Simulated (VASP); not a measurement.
Computed with TPSS meta-GGA, VASP's PBE PAW potentials (set 64) (plane waves; VASP 6.6.1). For the first row: Numerical set-up: 520 eV cut-off, 10×10×10 Γ-centred mesh, first-order Methfessel-Paxton smearing of 0.10 eV, potentials Co Si.

```tsv
system	energy (eV/atom)
CoSi₂ (fluorite)	-11.9570
Co (hcp)	-14.8082
Si (diamond)	-9.8197
```

The references are the elements' solids at the same level; no temperature or zero-point terms are added.

**Question.** What is the formation energy per atom of CoSi2?

**Answer.** The references average (1×(-14.8082) + 2×(-9.8197))/3 = -11.4825 eV, so the formation energy is -11.9570 − (-11.4825) = -0.474 eV/atom.
